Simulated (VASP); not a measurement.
VASP input:

File KPOINTS:
```
Automatic mesh
0
Gamma
11 11 11
0 0 0
```

INCAR:
```
SYSTEM = HfN
PREC = Accurate
ENCUT = 520
EDIFF = 1E-6
NELM = 60
ALGO = Normal
LREAL = .FALSE.
LASPH = .TRUE.
ISMEAR = 1
SIGMA = 0.1
GGA = PE
LMAXMIX = 6
LWAVE = .FALSE.
LCHARG = .FALSE.
ISIF = 2
```

### POSCAR
```
HfN
1
    0.0000000000     2.2600000000     2.2600000000
    2.2600000000     0.0000000000     2.2600000000
    2.2600000000     2.2600000000     0.0000000000
Hf N
1 1
Direct
  0.0000000000   0.0000000000   0.0000000000
  0.5000000000   0.5000000000   0.5000000000
```

POTCAR, in this order: N Hf_pv (PBE.64 set). Program: vasp_std.

Output

File standard output:
```
 POSCAR found type information on POSCAR HfN
 POSCAR found :  2 types and       2 ions
 Reading from existing POTCAR
 Reading from existing POTCAR
 WARNING: type information on POSCAR and POTCAR are incompatible
 POTCAR overwrites the type information in POSCAR
 typ   1 type information:  Hf N
 WARNING: type information on POSCAR and POTCAR are incompatible
 POTCAR overwrites the type information in POSCAR
 typ   2 type information:  N  Hf
 LDA part: xc-table for (Slater+PW92), standard interpolation
 POSCAR, INCAR and KPOINTS ok, starting setup
 WAVECAR not read
 entering main loop
       N       E                     dE             d eps       ncg     rms          rms(c)
DAV:   1     0.302301105734E+02    0.30230E+02   -0.83305E+03  1240   0.131E+03
DAV:   2    -0.227612765895E+02   -0.52991E+02   -0.49354E+02  1573   0.240E+02
DAV:   3    -0.247393791720E+02   -0.19781E+01   -0.19380E+01  1634   0.385E+01
DAV:   4    -0.247592319449E+02   -0.19853E-01   -0.19750E-01  1475   0.346E+00
DAV:   5    -0.247596497245E+02   -0.41778E-03   -0.41757E-03  1616   0.355E-01    0.491E+01
DAV:   6    -0.218317728560E+02    0.29279E+01   -0.15602E+01  1423   0.282E+01    0.411E+01
DAV:   7    -0.217723598285E+02    0.59413E-01   -0.68680E-01  1406   0.759E+00    0.264E+01
DAV:   8    -0.217596555286E+02    0.12704E-01   -0.12748E-01  1415   0.338E+00    0.620E+00
DAV:   9    -0.217497018886E+02    0.99536E-02   -0.55475E-02  1448   0.166E+00    0.156E+00
DAV:  10    -0.217492985526E+02    0.40334E-03   -0.22943E-03  1453   0.437E-01    0.322E-01
DAV:  11    -0.217493085546E+02   -0.10002E-04   -0.17771E-04  1504   0.125E-01    0.503E-02
DAV:  12    -0.217493052771E+02    0.32774E-05   -0.13512E-05  1472   0.342E-02    0.340E-02
DAV:  13    -0.217493049824E+02    0.29474E-06   -0.56253E-07   775   0.832E-03
   1 F= -.21749305E+02 E0= -.21749309E+02  d E =0.129339E-04
```

### OUTCAR
```
------------------------ aborting loop because EDIFF is reached ----------------------------------------
  FORCE on cell =-STRESS in cart. coord.  units (eV):
  Direction    XX          YY          ZZ          XY          YZ          ZX
  --------------------------------------------------------------------------------------
  Total        0.3900536      0.3900536      0.3900536      0.0000000      0.0000000     -0.0000000
  in kB       27.0694614     27.0694614     27.0694614      0.0000000      0.0000000     -0.0000000
  external PRESSURE =      27.0694614 kB  Pullay stress =       0.0000000 kB
  volume of cell :       23.09
      direct lattice vectors                 reciprocal lattice vectors
     0.000000000  2.260000000  2.260000000    -0.221238938  0.221238938  0.221238938
     2.260000000  0.000000000  2.260000000     0.221238938 -0.221238938  0.221238938
     2.260000000  2.260000000  0.000000000     0.221238938  0.221238938 -0.221238938
 POSITION                                       TOTAL-FORCE (eV/Angst)
 -----------------------------------------------------------------------------------
      0.00000      0.00000      0.00000        -0.000000     -0.000000     -0.000000
      2.26000      2.26000      2.26000         0.000000      0.000000      0.000000
 -----------------------------------------------------------------------------------
    total drift:                                0.000000     -0.000000     -0.000000
  FREE ENERGIE OF THE ION-ELECTRON SYSTEM (eV)
  ---------------------------------------------------
  free  energy   TOTEN  =       -21.7493049824 eV

  energy  without entropy=      -21.7493179163  energy(sigma->0) =      -21.74930929
```
(Selected blocks of OUTCAR.)

### Question
From input and log, find the fault in this run and mend it.

### Answer
The cause: POTCAR lists the elements in another order than POSCAR. The run ends without an error. Against the sound run, the pressure is nearly the same, but only because the two sites of rock salt are equivalent: swapping Hf and N gives the same crystal. In most other structures the swap gives a different crystal and wrong results. To mend it, use POTCAR Hf_pv N of the PBE.64 set.

The mended run (PBE GGA, plane waves, VASP's PBE PAW potentials (set 64)) converges, and its OSZICAR ends with
```
   1 F= -.21749305E+02 E0= -.21749309E+02  d E =0.129098E-04
```

The compound is HfN in the rock salt structure. The cell was not relaxed at this level. The electron count is odd and the run is not spin-polarised, which forces a metal.
